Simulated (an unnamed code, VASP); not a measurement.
# Mo2C in two plane-wave programs

Wanted: the spread between two codes on one cell, functional and k mesh. The cell is taken from a series of runs on this material, whose earlier steps may have relaxed, scaled, displaced or heated it; both programs get it as it stands.

Main program and level: unnamed code; plane waves, with VASP 6.6.1 beside it; PBEsol.

## (1) Starting point

The cell holds 3 atoms: 1 C and 2 Mo. Its edges and angles: a = 2.960 Å, b = 2.916 Å, c = 28.600 Å, α = 90.0°, β = 90.0°, γ = 120.5°. Vacuum lies along c.

## (2) VASP: zone-centre phonons, PBEsol

Second derivatives magnify differences that forces hide, and they need a tight electronic threshold.

Lines of VASP's logs that name or quote its potential files are left out.

Contents of INCAR:

```
SYSTEM = Mo2C
PREC = Accurate
ENCUT = 600
EDIFF = 1E-08
NELM = 120
ISMEAR = 1
SIGMA = 0.2
LREAL = .FALSE.
ALGO = Normal
GGA = PS
NBANDS = 22
LASPH = .TRUE.
LORBIT = 11
LWAVE = .FALSE.
LCHARG = .FALSE.
ISIF = 2
IBRION = 8
GGA_COMPAT = .FALSE.
NELMDL = -8
KPAR = 2
```

Contents of POSCAR:

```
Mo2C
1.0
    2.9598989270      0.0000000000      0.0000000000
   -1.4799494635      2.5120807102      0.0000000000
    0.0000000000      0.0000000000     28.6000000000
C Mo
1 2
Direct
    0.0000000000      0.0000000000      0.3496503497
    0.3346938563      0.6693877126      0.3914172020
    0.6653061437      0.3306122874      0.3078834975
```

Contents of KPOINTS:

```
Automatic mesh
0
Gamma
18 18 1
0 0 0
```

The projector-augmented-wave data sets are C and Mo_sv (PBE family, release 64).

Started as:

```bash
mpirun -np 2 vasp_std
```

Numbers of over 12 decimals in the logs are rounded to 6 here.

The log of the run:

```text
[banner, memory and clock lines left out]
running    2 mpi-ranks, on    1 nodes
 distrk:  each k-point on    1 cores,    2 groups
 distr:  one band on    1 cores,    1 groups

 POSCAR found type information on POSCAR C Mo
 POSCAR found :  2 types and       3 ions
|                                                                             |
|               ----> ADVICE to this user running VASP <----                  |
|                                                                             |
|     You enforced a specific xc type in the INCAR file but a different       |
|     [... a line on the potential file left out ...]
|     I HOPE YOU KNOW WHAT YOU ARE DOING!                                     |
|                                                                             |

 LDA part: xc-table for (Slater+PW92), standard interpolation
 POSCAR, INCAR and KPOINTS ok, starting setup
 FFT: planning ... GRIDC
 FFT: planning ... GRID_SOFT
 FFT: planning ... GRID
 WAVECAR not read
 entering main loop
       N       E                     dE             d eps       ncg     rms          rms(c)
DAV:   1     0.285892081126E+03    0.28589E+03   -0.19163E+04  5404   0.130E+03
DAV:   2    -0.198333530101E+02   -0.30573E+03   -0.29493E+03  5302   0.336E+02
DAV:   3    -0.352591067127E+02   -0.15426E+02   -0.14610E+02  5004   0.684E+01
DAV:   4    -0.357847607503E+02   -0.52565E+00   -0.51533E+00  5106   0.114E+01
DAV:   5    -0.358001957844E+02   -0.15435E-01   -0.15422E-01  4994   0.171E+00
DAV:   6    -0.358010042912E+02   -0.80851E-03   -0.80843E-03  5462   0.316E-01
DAV:   7    -0.358010096161E+02   -0.53249E-05   -0.53246E-05  5012   0.314E-02
DAV:   8    -0.358010097811E+02   -0.16504E-06   -0.16506E-06  5480   0.439E-03    0.376E+01
DAV:   9    -0.308911044370E+02    0.49099E+01   -0.26593E+01  4286   0.339E+01    0.696E+00
DAV:  10    -0.306920108153E+02    0.19909E+00   -0.14052E+00  4430   0.882E+00    0.502E+00
DAV:  11    -0.306421121330E+02    0.49899E-01   -0.19893E-01  4970   0.268E+00    0.427E-01
DAV:  12    -0.306389396720E+02    0.31725E-02   -0.15453E-02  4840   0.684E-01    0.200E-01
DAV:  13    -0.306386560312E+02    0.28364E-03   -0.20348E-03  4964   0.360E-01    0.725E-02
DAV:  14    -0.306389093244E+02   -0.25329E-03   -0.23870E-04  5166   0.883E-02    0.429E-02
[...]
DAV:  21    -0.306402625844E+02   -0.11535E-04   -0.22091E-07  4240   0.150E-03    0.644E-04
DAV:  22    -0.306402816464E+02   -0.19062E-04   -0.81971E-07  3822   0.159E-03    0.483E-04
DAV:  23    -0.306402878160E+02   -0.61696E-05   -0.23922E-07  4008   0.133E-03    0.457E-04
DAV:  24    -0.306402901116E+02   -0.22955E-05   -0.73958E-08  3990   0.698E-04    0.102E-04
DAV:  25    -0.306402907462E+02   -0.63463E-06   -0.14316E-08  3518   0.292E-04    0.341E-05
DAV:  26    -0.306402909456E+02   -0.19938E-06   -0.42724E-09  3206   0.152E-04    0.318E-05
DAV:  27    -0.306402909682E+02   -0.22585E-07   -0.56092E-13  3028   0.708E-05    0.145E-05
DAV:  28    -0.306402909765E+02   -0.83505E-08    0.11665E-10  2890   0.565E-05
   1 F= -.30640291E+02 E0= -.30642838E+02  d E =0.763998E-02
 Linear response reoptimize wavefunctions to high precision
DAV:   1    -0.306402909755E+02    0.10355E-08    0.36978E-10  3082   0.305E-05
DAV:   2    -0.306402909755E+02   -0.29104E-10    0.42578E-10  2914   0.110E-05
 Linear response DOF=           6
 Linear response progress:
  Degree of freedom:   1/  6
       N       E                     dE             d eps       ncg     rms          rms(c)
RMM:   1    -0.127269738946E+00   -0.12727E+00    0.22591E-03  8692   0.183E+00
RMM:   2    -0.116286783792E+00    0.10983E-01   -0.11124E-02  6128   0.450E-01    0.297E-01
RMM:   3    -0.116625537498E+00   -0.33875E-03   -0.16597E-03  6242   0.189E-01    0.159E-01
RMM:   4    -0.117541133042E+00   -0.91560E-03   -0.82019E-04  6328   0.139E-01    0.207E-02
RMM:   5    -0.117415613568E+00    0.12552E-03   -0.46818E-05  6684   0.376E-02    0.442E-03
RMM:   6    -0.117413473755E+00    0.21398E-05   -0.52690E-06  7383   0.883E-03    0.187E-03
RMM:   7    -0.117404487346E+00    0.89864E-05   -0.36199E-07  6444   0.253E-03    0.437E-04
RMM:   8    -0.117411058397E+00   -0.65711E-05   -0.68172E-08  7062   0.106E-03    0.176E-04
RMM:   9    -0.117410961013E+00    0.97384E-07   -0.13315E-08  7279   0.311E-04    0.157E-05
[...]
first order change of Fermi-energy   0.16606E-02
 force on displaced ion       1 direction 1 : -16.540   0.000   0.000
 Linear response progress:
  Degree of freedom:   2/  6
       N       E                     dE             d eps       ncg     rms          rms(c)
RMM:   1    -0.127120708482E+00   -0.12712E+00    0.13666E-04  8668   0.183E+00
RMM:   2    -0.116256215063E+00    0.10864E-01   -0.11424E-02  6101   0.453E-01    0.297E-01
RMM:   3    -0.116601209084E+00   -0.34499E-03   -0.16238E-03  6195   0.186E-01    0.160E-01
RMM:   4    -0.117647788525E+00   -0.10466E-02   -0.91335E-04  6318   0.147E-01    0.686E-02
RMM:   5    -0.117513955823E+00    0.13383E-03   -0.12483E-04  5938   0.606E-02    0.211E-02
RMM:   6    -0.117386902598E+00    0.12705E-03   -0.19350E-05  5992   0.268E-02    0.412E-03
RMM:   7    -0.117398599499E+00   -0.11697E-04   -0.15833E-06  7282   0.722E-03    0.136E-03
RMM:   8    -0.117396211472E+00    0.23880E-05   -0.12457E-07  6470   0.176E-03    0.290E-04
[...]
N       E                     dE             d eps       ncg     rms          rms(c)
RMM:   1    -0.754813870380E+00   -0.75481E+00    0.37263E+00  7399   0.207E+01
RMM:   2    -0.548745876794E+00    0.20607E+00   -0.30627E-01 10441   0.395E+00    0.212E-01
RMM:   3    -0.547359309764E+00    0.13866E-02   -0.11297E-02 14526   0.625E-01    0.123E-01
RMM:   4    -0.545875046933E+00    0.14843E-02   -0.19648E-03 15585   0.234E-01    0.404E-02
RMM:   5    -0.545743830912E+00    0.13122E-03   -0.33187E-04 16691   0.801E-02    0.103E-02
RMM:   6    -0.545814322749E+00   -0.70492E-04   -0.30150E-04 15246   0.338E-02    0.113E-02
RMM:   7    -0.545869320999E+00   -0.54998E-04   -0.31173E-04 14569   0.196E-02    0.306E-03
RMM:   8    -0.545966011258E+00   -0.96690E-04   -0.22450E-04 14035   0.131E-02    0.132E-03
RMM:   9    -0.545965768290E+00    0.24297E-06   -0.12545E-04 15661   0.587E-03    0.368E-04
RMM:  10    -0.545962755066E+00    0.30132E-05   -0.80774E-05 15353   0.321E-03    0.122E-04
RMM:  11    -0.545961471899E+00    0.12832E-05   -0.54082E-05 15805   0.191E-03    0.116E-04
RMM:  12    -0.545963334484E+00   -0.18626E-05   -0.36056E-05 15087   0.126E-03    0.651E-05
RMM:  13    -0.545965020131E+00   -0.16856E-05   -0.22773E-05 15692   0.827E-04    0.298E-05
RMM:  14    -0.545966227283E+00   -0.12072E-05   -0.14187E-05 15735   0.539E-04    0.878E-06
RMM:  15    -0.545965894533E+00    0.33275E-06   -0.92268E-06 14470   0.333E-04    0.223E-05
RMM:  16    -0.545965884038E+00    0.10495E-07   -0.62448E-06 17120   0.212E-04    0.307E-05
RMM:  17    -0.545965980658E+00   -0.96620E-07   -0.40409E-06 15521   0.143E-04    0.322E-05
RMM:  18    -0.545965993228E+00   -0.12570E-07   -0.27102E-06 16260   0.949E-05    0.348E-05
RMM:  19    -0.545966064159E+00   -0.70931E-07   -0.17786E-06 15250   0.665E-05    0.343E-05
 first order change of Fermi-energy  -0.15627E-02
 force on displaced ion       2 direction 1 :  -8.442   0.025  -0.000
 Linear response progress:
  Degree of freedom:   5/  6
       N       E                     dE             d eps       ncg     rms          rms(c)
RMM:   1    -0.751496745452E+00   -0.75150E+00    0.37471E+00  4107   0.208E+01
RMM:   2    -0.545811788830E+00    0.20568E+00   -0.30800E-01  5832   0.396E+00    0.215E-01
RMM:   3    -0.544388609574E+00    0.14232E-02   -0.11554E-02  7975   0.629E-01    0.124E-01
RMM:   4    -0.542903984540E+00    0.14846E-02   -0.19456E-03  8567   0.232E-01    0.438E-02
RMM:   5    -0.542856434418E+00    0.47550E-04   -0.36141E-04  8428   0.884E-02    0.562E-02
RMM:   6    -0.542776639506E+00    0.79795E-04   -0.12230E-04  7519   0.502E-02    0.660E-03
RMM:   7    -0.542877178870E+00   -0.10054E-03   -0.22433E-05  8169   0.206E-02    0.272E-03
RMM:   8    -0.542916068280E+00   -0.38889E-04   -0.15901E-05  8538   0.783E-03    0.151E-03
RMM:   9    -0.542954463157E+00   -0.38395E-04   -0.11114E-05  7699   0.447E-03    0.396E-04
RMM:  10    -0.542951320559E+00    0.31426E-05   -0.64099E-06  8653   0.213E-03    0.204E-04
RMM:  11    -0.542950235043E+00    0.10855E-05   -0.42329E-06  8858   0.116E-03    0.652E-05
RMM:  12    -0.542950637473E+00   -0.40243E-06   -0.25602E-06  8576   0.668E-04    0.366E-05
RMM:  13    -0.542951498667E+00   -0.86119E-06   -0.16460E-06  8429   0.432E-04    0.182E-05
RMM:  14    -0.542952024415E+00   -0.52575E-06   -0.10324E-06  8652   0.271E-04    0.735E-06
RMM:  15    -0.542952106587E+00   -0.82172E-07   -0.68508E-07  9361   0.160E-04    0.651E-06
RMM:  16    -0.542952298069E+00   -0.19148E-06   -0.45696E-07  8316   0.108E-04    0.333E-06
RMM:  17    -0.542952474161E+00   -0.17609E-06   -0.28383E-07  8690   0.750E-05    0.233E-06
RMM:  18    -0.542952406990E+00    0.67171E-07   -0.18173E-07  7457   0.457E-05    0.195E-06
RMM:  19    -0.542952496341E+00   -0.89351E-07   -0.12264E-07  7995   0.328E-05    0.644E-07
RMM:  20    -0.542952485190E+00    0.11151E-07   -0.80645E-08  8226   0.195E-05    0.518E-07
RMM:  21    -0.542952511213E+00   -0.26023E-07   -0.56419E-08  7985   0.138E-05    0.176E-07
RMM:  22    -0.542952513365E+00   -0.21517E-08   -0.36984E-08  5479   0.862E-06    0.143E-07
 first order change of Fermi-energy   0.17132E-01
 force on displaced ion       2 direction 2 :   0.000  -9.256   0.268
 Linear response progress:
  Degree of freedom:   6/  6
       N       E                     dE             d eps       ncg     rms          rms(c)
RMM:   1    -0.101119033081E+01   -0.10112E+01    0.38084E+00  4153   0.209E+01
RMM:   2    -0.800250027901E+00    0.21094E+00   -0.32836E-01  5801   0.401E+00    0.581E-01
RMM:   3    -0.800523129847E+00   -0.27310E-03   -0.74609E-03  7561   0.571E-01    0.338E-01
RMM:   4    -0.804994421619E+00   -0.44713E-02   -0.69518E-03  7377   0.418E-01    0.454E-01
RMM:   5    -0.799382738732E+00    0.56117E-02   -0.22786E-03  6207   0.252E-01    0.507E-02
RMM:   6    -0.799412897869E+00   -0.30159E-04   -0.35139E-04  7551   0.804E-02    0.123E-02
RMM:   7    -0.799451746111E+00   -0.38848E-04   -0.44760E-05  8069   0.260E-02    0.682E-03
RMM:   8    -0.799497388299E+00   -0.45642E-04   -0.13056E-05  7938   0.109E-02    0.191E-03
RMM:   9    -0.799513013170E+00   -0.15625E-04   -0.60948E-06  8550   0.524E-03    0.869E-04
RMM:  10    -0.799511245377E+00    0.17678E-05   -0.21741E-06  8120   0.209E-03    0.266E-04
RMM:  11    -0.799511560797E+00   -0.31542E-06   -0.84233E-07  8586   0.104E-03    0.957E-05
RMM:  12    -0.799512271817E+00   -0.71102E-06   -0.80415E-07  7994   0.641E-04    0.501E-05
RMM:  13    -0.799512340827E+00   -0.69009E-07   -0.56800E-07  8221   0.348E-04    0.349E-05
RMM:  14    -0.799513113257E+00   -0.77243E-06   -0.63902E-07  8030   0.314E-04    0.374E-05
RMM:  15    -0.799513344233E+00   -0.23098E-06   -0.35028E-07  8225   0.167E-04    0.202E-05
RMM:  16    -0.799513450809E+00   -0.10658E-06   -0.37296E-07  8034   0.124E-04    0.127E-05
RMM:  17    -0.799513550569E+00   -0.99760E-07   -0.14961E-07  8025   0.659E-05    0.448E-06
RMM:  18    -0.799513575422E+00   -0.24853E-07   -0.16387E-07  8562   0.444E-05    0.230E-06
RMM:  19    -0.799513591062E+00   -0.15639E-07   -0.60528E-08  8207   0.318E-05    0.155E-06
RMM:  20    -0.799513605078E+00   -0.14017E-07   -0.87779E-08  7221   0.230E-05    0.809E-07
RMM:  21    -0.799513616500E+00   -0.11422E-07   -0.41581E-08  7011   0.179E-05    0.386E-07
RMM:  22    -0.799513616977E+00   -0.47677E-09   -0.26926E-08  6946   0.107E-05    0.293E-07
 first order change of Fermi-energy  -0.50590E+00
 force on displaced ion       2 direction 3 :   0.000   0.291 -12.461
 Linear response finished
```

Hardware: 2 MPI ranks of AMD EPYC 7R43 (Zen 3), shared host.

Parts of OUTCAR (step 2):

```text
ion  position               nearest neighbor table
   1  0.000  0.000  0.350-   3 2.06   2 2.06   3 2.08   3 2.08   2 2.08   2 2.08
   2  0.335  0.669  0.391-   1 2.06   1 2.08   1 2.08   3 2.91   3 2.94   3 2.94
   3  0.665  0.331  0.308-   1 2.06   1 2.08   1 2.08   2 2.91   2 2.94   2 2.94

  LATTYP: Found a base centered orthorhombic cell.
 ALAT       =     2.9598989270
 B/A-ratio  =     1.6974097915
 C/A-ratio  =     9.6624921004

 Subroutine GETGRP returns: Found  4 space group operations
 (whereof  2 operations were pure point group operations)

The static configuration has the point symmetry C_1h.
 The point group associated with its full space group is C_2h.

 Found     91 irreducible k-points:

   k-points           NKPTS =     91   k-points in BZ     NKDIM =     91   number of bands    NBANDS=     22

   dimension x,y,z NGX =    24 NGY =   24 NGZ =  240
   dimension x,y,z NGXF=    48 NGYF=   48 NGZF=  480

   ENCUT  =  600.0 eV  44.10 Ry    6.64 a.u.   5.91  5.82 57.12*2*pi/ulx,y,z

   NELECT =      32.0000    total number of electrons

 k-points in reciprocal lattice and weights: Automatic mesh
   0.00000000  0.00000000  0.00000000       0.003
   0.05555556 -0.00000000  0.00000000       0.012
   0.11111111 -0.00000000  0.00000000       0.012
   0.16666667  0.00000000  0.00000000       0.012
   0.22222222  0.00000000  0.00000000       0.012
   0.27777778 -0.00000000  0.00000000       0.012
   0.33333333  0.00000000  0.00000000       0.012
   0.38888889  0.00000000  0.00000000       0.012
   0.44444444  0.00000000  0.00000000       0.012
[...]
0.11111111  0.44444444  0.00000000       0.006
   0.00000000  0.50000000  0.00000000       0.003

 average (electrostatic) potential at core
       1 -57.7316       2 -83.6830       3 -83.6830

  Total       -0.4439159      1.2641630      0.0285770      0.0000000     -0.0020971      0.0000000
  in kB       -3.3445274      9.5243896      0.2153034      0.0000000     -0.0157999      0.0000000
  external PRESSURE =       2.1317219 kB  Pullay stress =       0.0000000 kB

  energy-cutoff  :      600.00
  volume of cell :      212.66
      direct lattice vectors                 reciprocal lattice vectors
     2.959898927  0.000000000  0.000000000     0.337849374  0.199038191  0.000000000
    -1.479949463  2.512080710  0.000000000     0.000000000  0.398076382  0.000000000
     0.000000000  0.000000000 28.600000000     0.000000000  0.000000000  0.034965035

 POSITION                                       TOTAL-FORCE (eV/Angst)
 -----------------------------------------------------------------------------------
      0.00000      0.00000     10.00000         0.000000      0.000000      0.000000
      0.00000      1.68156     11.19453         0.000000     -0.000890      0.031089
      1.47995      0.83052      8.80547        -0.000000      0.000890     -0.031089
 -----------------------------------------------------------------------------------
    total drift:                               -0.000000     -0.000001     -0.000013

 Eigenvectors and eigenvalues of the dynamical matrix
 ----------------------------------------------------

   1 f  =   20.511237 THz   128.875905 2PiTHz  684.181233 cm-1    84.827624 meV
             X         Y         Z           dx          dy          dz
      0.000000  0.000000 10.000000    -0.000000    0.302448    0.921722
      0.000000  1.681556 11.194532     0.000000   -0.053539   -0.163127
      1.479949  0.830525  8.805468     0.000000   -0.053539   -0.163127

   2 f  =   19.356287 THz   121.619137 2PiTHz  645.656232 cm-1    80.051134 meV
             X         Y         Z           dx          dy          dz
      0.000000  0.000000 10.000000    -0.000000    0.921783   -0.302397
      0.000000  1.681556 11.194532     0.000000   -0.162954    0.053682
      1.479949  0.830525  8.805468     0.000000   -0.162954    0.053682

   3 f  =   18.912021 THz   118.827735 2PiTHz  630.837130 cm-1    78.213801 meV
             X         Y         Z           dx          dy          dz
      0.000000  0.000000 10.000000    -0.970055   -0.000000    0.000000
      0.000000  1.681556 11.194532     0.171747    0.000000   -0.000000
      1.479949  0.830525  8.805468     0.171747    0.000000   -0.000000

   4 f  =    6.267344 THz    39.378886 2PiTHz  209.056107 cm-1    25.919642 meV
             X         Y         Z           dx          dy          dz
      0.000000  0.000000 10.000000     0.000000    0.000000   -0.000000
      0.000000  1.681556 11.194532    -0.000000   -0.107387    0.698905
      1.479949  0.830525  8.805468     0.000000    0.107387   -0.698905

   5 f  =    4.950541 THz    31.105167 2PiTHz  165.132276 cm-1    20.473784 meV
             X         Y         Z           dx          dy          dz
      0.000000  0.000000 10.000000     0.000000   -0.000000   -0.000000
      0.000000  1.681556 11.194532    -0.000000    0.698905    0.107387
      1.479949  0.830525  8.805468     0.000000   -0.698905   -0.107387

   6 f  =    4.680627 THz    29.409247 2PiTHz  156.128913 cm-1    19.357509 meV
             X         Y         Z           dx          dy          dz
      0.000000  0.000000 10.000000    -0.000000    0.000000   -0.000000
      0.000000  1.681556 11.194532     0.707107    0.000000    0.000000
      1.479949  0.830525  8.805468    -0.707107   -0.000000   -0.000000

   7 f/i=    0.000205 THz     0.001287 2PiTHz    0.006833 cm-1     0.000847 meV
             X         Y         Z           dx          dy          dz
      0.000000  0.000000 10.000000    -0.000000    0.203867   -0.131707
      0.000000  1.681556 11.194532    -0.000000    0.576196   -0.372215
      1.479949  0.830525  8.805468    -0.000000    0.576196   -0.372215

   8 f/i=    0.003405 THz     0.021392 2PiTHz    0.113568 cm-1     0.014081 meV
             X         Y         Z           dx          dy          dz
      0.000000  0.000000 10.000000     0.242886    0.000000   -0.000000
      0.000000  1.681556 11.194532     0.685932    0.000000   -0.000000
      1.479949  0.830525  8.805468     0.685932    0.000000   -0.000000

   9 f/i=    0.006173 THz     0.038789 2PiTHz    0.205924 cm-1     0.025531 meV
             X         Y         Z           dx          dy          dz
      0.000000  0.000000 10.000000     0.000000    0.131450    0.204052
      0.000000  1.681556 11.194532     0.000000    0.372260    0.576163
      1.479949  0.830525  8.805468     0.000000    0.372260    0.576163

 ELASTIC MODULI CONTR FROM IONIC RELAXATION (kBar)
 Direction    XX          YY          ZZ          XY          YZ          ZX
 --------------------------------------------------------------------------------
 XX        -560.6137   -562.8112   -428.1830     -0.0000     33.8319      0.0000
 YY        -562.8112   -618.6420   -434.6928     -0.0000    -48.1369      0.0000
 ZZ        -428.1830   -434.6928   -327.4709     -0.0000     18.4428      0.0000
 XY          -0.0000     -0.0000     -0.0000     -7.8326     -0.0000     34.7232
 YZ          33.8319    -48.1369     18.4428     -0.0000   -127.7421      0.0000
 ZX           0.0000      0.0000      0.0000     34.7232      0.0000   -153.9335
 --------------------------------------------------------------------------------
```

[end of part 1 of 2]

[Lines on the potential files, build, host, timing and source positions are cut from VASP's logs without a mark.]

[Logs are printed without paths, hosts, clocks, repeated set-up lines and the standing remarks that a program may print on its own settings, such as how far it seeks lower states.]

[Hosts, paths, dates, database ids (printed as entryN), source tags and the programs' standing remarks are cut or masked in the printed files.]

[VASP runs that did not converge can be left out without a line of their own.]
